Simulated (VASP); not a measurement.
All values below come from revPBE GGA, VASP's PBE PAW potentials (set 64) (plane waves; VASP 6.6.1).

The input files of a VASP run:

**POSCAR**
```
Ni3Al
1
    3.5896905146     0.0000000000     0.0000000000
    0.0000000000     3.5896905146     0.0000000000
    0.0000000000     0.0000000000     3.5896905146
Al Ni
1 3
Direct
  0.0000000000   0.0000000000   0.0000000000
  0.0000000000   0.5000000000   0.5000000000
  0.5000000000   0.0000000000   0.5000000000
  0.5000000000   0.5000000000   0.0000000000
```

### INCAR
```
ISPIN = 2
SIGMA = 0.05   # width (eV)
MAGMOM = -0.0 3*0.3
LWAVE = .FALSE.
LASPH = .TRUE.   # aspherical one-centre terms
SYSTEM = Ni3Al
ICHARG = 11   # fixed density
ALGO = Normal   # blocked Davidson
ENCUT = 520   # plane-wave cut-off (eV)
NELM = 100
LORBIT = 11
LCHARG = .FALSE.
PREC = Accurate
GGA = RE
EDIFF = 1E-7
LMAXMIX = 4   # l cut-off of mixed one-centre charges
ISMEAR = 0   # Gaussian
LREAL = .FALSE.
```

### KPOINTS
```
k-points along high-symmetry lines
15
Line-mode
Reciprocal
  0.000000   0.000000   0.000000 ! GAMMA
  0.000000   0.500000   0.000000 ! X

  0.000000   0.500000   0.000000 ! X
  0.500000   0.500000   0.000000 ! M

  0.500000   0.500000   0.000000 ! M
  0.000000   0.000000   0.000000 ! GAMMA

  0.000000   0.000000   0.000000 ! GAMMA
  0.500000   0.500000   0.500000 ! R

  0.500000   0.500000   0.500000 ! R
  0.000000   0.500000   0.000000 ! X

  0.500000   0.500000   0.500000 ! R
  0.500000   0.500000   0.000000 ! M
```

POTCAR, in this order: Al Ni (PBE.64 set). Program: vasp_std. Read from the step before: CHGCAR.

The run wrote:

OUTCAR:
```
 ion  position               nearest neighbor table
   1  0.000  0.000  0.000-   2 2.54   3 2.54   4 2.54   2 2.54   3 2.54   2 2.54   4 2.54   2 2.54
                             3 2.54   4 2.54   3 2.54   4 2.54
   2  0.000  0.500  0.500-   1 2.54   3 2.54   4 2.54   1 2.54   4 2.54   1 2.54   3 2.54   1 2.54
                             3 2.54   4 2.54   4 2.54   3 2.54
   3  0.500  0.000  0.500-   1 2.54   2 2.54   4 2.54   1 2.54   4 2.54   2 2.54   4 2.54   4 2.54
                             1 2.54   2 2.54   1 2.54   2 2.54
   4  0.500  0.500  0.000-   1 2.54   2 2.54   3 2.54   2 2.54   3 2.54   1 2.54   3 2.54   3 2.54
                             1 2.54   2 2.54   2 2.54   1 2.54
  LATTYP: Found a simple cubic cell.
 ALAT       =     3.5896905146
 Subroutine PRICEL returns:
 Original cell was already a primitive cell.
 Subroutine GETGRP returns: Found 48 space group operations
The static configuration has the point symmetry O_h .
The dynamic configuration has the point symmetry O_h .
The overall configuration has the point symmetry O_h .
 Subroutine INISYM returns: Found 48 space group operations
   k-points           NKPTS =     90   k-points in BZ     NKDIM =     90   number of bands    NBANDS=     20
   number of dos      NEDOS =    301   number of ions     NIONS =      4
   total plane-waves  NPLWV =  21952
   dimension x,y,z NGX =    28 NGY =   28 NGZ =   28
   dimension x,y,z NGXF=    56 NGYF=   56 NGZF=   56
   ions per type =               1   3
   PREC   = accura    normal or accurate (medium, high low for compatibility)
   ISTART =      0    job   : 0-new  1-cont  2-samecut
   ICHARG =     11    charge: 1-file 2-atom 10-const
   ISPIN  =      2    spin polarized calculation?
   LNONCOLLINEAR =      F non collinear calculations
   LSORBIT =      F    spin-orbit coupling
   INIWAV =      1    electr: 0-lowe 1-rand  2-diag
   ENCUT  =  520.0 eV  38.22 Ry    6.18 a.u.   6.67  6.67  6.67*2*pi/ulx,y,z
   NELM   =    100;   NELMIN=  2; NELMDL= -5     # of ELM steps
   EDIFF  = 0.1E-06   stopping-criterion for ELM
   LREAL  =      F    real-space projection
   NLSPLINE    = F    spline interpolate recip. space projectors
   LMAXMIX     =    4 max onsite mixed and CHGCAR
   VOSKOWN=      0    Vosko Wilk Nusair interpolation
   EDIFFG = 0.1E-05   stopping-criterion for IOM
   NSW    =      0    number of steps for IOM
   NBLOCK =      1;   KBLOCK =      1    inner block; outer block
   IBRION =     -1    ionic relax: 0-MD 1-quasi-New 2-CG
   NFREE  =      0    steps in history (QN), initial steepest desc. (CG)
   ISIF   =      2    stress and relaxation
   ISYM   =      2    0-nonsym 1-usesym 2-fastsym
   TEIN   =    0.0    initial temperature
   TEBEG  =    0.0;   TEEND  =   0.0 temperature during run
   SMASS  =  -3.00    Nose mass-parameter (am)
   PSTRESS=    0.0 pullay stress
   NELECT =      33.0000    total number of electrons
   EFERMI =   0.00;   METHOD = LEGACY
   ISMEAR =     0;   SIGMA  =   0.05  broadening in eV -4-tet -1-fermi 0-gaus
   IALGO  =     38    algorithm
   LDIAG  =      T    sub-space diagonalisation (order eigenvalues)
   IMIX   =      4    mixing-type and parameters
     AMIX     =   0.40;   BMIX     =  1.00
     AMIX_MAG =   1.60;   BMIX_MAG =  1.00
     AMIN     =   0.10
   GGA     = RE    functional components
   VOSKOWN =     0    Vosko Wilk Nusair interpolation
   LHFCALC =     F    Hartree Fock is set to
   LHFONE  =     F    Hartree Fock one center treatment
   AEXX    =    0.0000 exact exchange contribution
   IVDW    =     0    specifies the selected vdW correction
   LEPSILON=     F    determine dielectric tensor
   LRPA    =     F    only Hartree local field effects (RPA)
  energy-cutoff  :      520.00
  volume of cell :       46.26
      direct lattice vectors                 reciprocal lattice vectors
     3.589690515  0.000000000  0.000000000     0.278575547  0.000000000  0.000000000
     0.000000000  3.589690515  0.000000000     0.000000000  0.278575547  0.000000000
     0.000000000  0.000000000  3.589690515     0.000000000  0.000000000  0.278575547
 k-point     1 :   0.0000 0.0000 0.0000  plane waves:    1237
 k-point     2 :   0.0000 0.0357 0.0000  plane waves:    1237
 k-point     3 :   0.0000 0.0714 0.0000  plane waves:    1253
...
```

### OSZICAR
```
       N       E                     dE             d eps       ncg     rms          rms(c)
DAV:   1     0.185435500445E+03    0.18544E+03   -0.15084E+04  7224   0.212E+03
DAV:   2    -0.101870762008E+02   -0.19562E+03   -0.18963E+03  7224   0.364E+02
DAV:   3    -0.190459104616E+02   -0.88588E+01   -0.82306E+01  7788   0.103E+02
DAV:   4    -0.192341969070E+02   -0.18829E+00   -0.18600E+00  8468   0.133E+01
DAV:   5    -0.192397384747E+02   -0.55416E-02   -0.55389E-02  8988   0.208E+00
DAV:   6    -0.192400213983E+02   -0.28292E-03   -0.28292E-03 10292   0.416E-01
DAV:   7    -0.192400261178E+02   -0.47195E-05   -0.47200E-05  9152   0.435E-02
DAV:   8    -0.192400262572E+02   -0.13943E-06   -0.13891E-06  6192   0.527E-03
DAV:   9    -0.192400262599E+02   -0.26389E-08   -0.23927E-08  5476   0.157E-03
   1 F= -.19240026E+02 E0= -.19237914E+02  d E =-.422498E-02  mag=     0.7279
```

File OUTCAR:
```



 magnetization (x)

# of ion       s       p       d       tot
------------------------------------------
    1       -0.002  -0.007   0.000  -0.009
    2       -0.005  -0.009   0.369   0.355
    3       -0.005  -0.009   0.369   0.355
    4       -0.005  -0.009   0.369   0.355
--------------------------------------------------
tot         -0.016  -0.034   1.107   1.056
```
(Selected blocks of OUTCAR.)

### OUTCAR
```
 val. band max:        9.3386804670   @ k =   0.3214   0.5000   0.3214

 cond. band min:       9.3542413238   @ k =   0.3571   0.5000   0.3571



 spin component 1

 k-point     1 :       0.0000    0.0000    0.0000
  band No.  band energies     occupation
      1      -0.5051      1.00000
      2       5.1135      1.00000
      3       5.7520      1.00000
      4       5.7520      1.00000
      5       6.0816      1.00000
      6       6.0816      1.00000
      7       6.0816      1.00000
      8       7.9224      1.00000
      9       7.9224      1.00000
     10       7.9224      1.00000
     11       8.7081      1.00000
     12       8.7081      1.00000
     13       8.9898      1.00000
     14       9.1470      1.00000
     15       9.1470      1.00000
     16       9.1470      1.00000
     17      10.1483      0.00000
     18      10.1483      0.00000
     19      10.1483      0.00000
     20      15.6726      0.00000

 k-point     2 :       0.0000    0.0357    0.0000
  band No.  band energies     occupation
      1      -0.4898      1.00000
      2       5.1185      1.00000
      3       5.7429      1.00000
      4       5.7615      1.00000
      5       6.0840      1.00000
      6       6.0840      1.00000
      7       6.0851      1.00000
      8       7.9139      1.00000
      9       7.9139      1.00000
     10       7.9186      1.00000
     11       8.6997      1.00000
     12       8.7083      1.00000
     13       8.9844      1.00000
     14       9.1048      1.00000
     15       9.1048      1.00000
     16       9.1470      1.00000
     17      10.0758      0.00000
     18      10.2103      0.00000
     19      10.2103      0.00000
     20      15.6848      0.00000

 k-point     3 :       0.0000    0.0714    0.0000
  band No.  band energies     occupation
      1      -0.4439      1.00000
      2       5.1325      1.00000
      3       5.7152      1.00000
      4       5.7900      1.00000
...
```

The density is held fixed in this step, so its total energy and stress have no physical meaning. The site moments in OUTCAR are summed over the k-points of the path alone, not over a mesh of the whole zone, so their total is not the crystal's moment. The mag in OSZICAR is that of the fixed density read from CHGCAR. The run finds a metal: the small step between the printed band edges comes from the finite set of k-points and is no gap.

The compound is Ni3Al in the L1_2 structure. It was relaxed first.
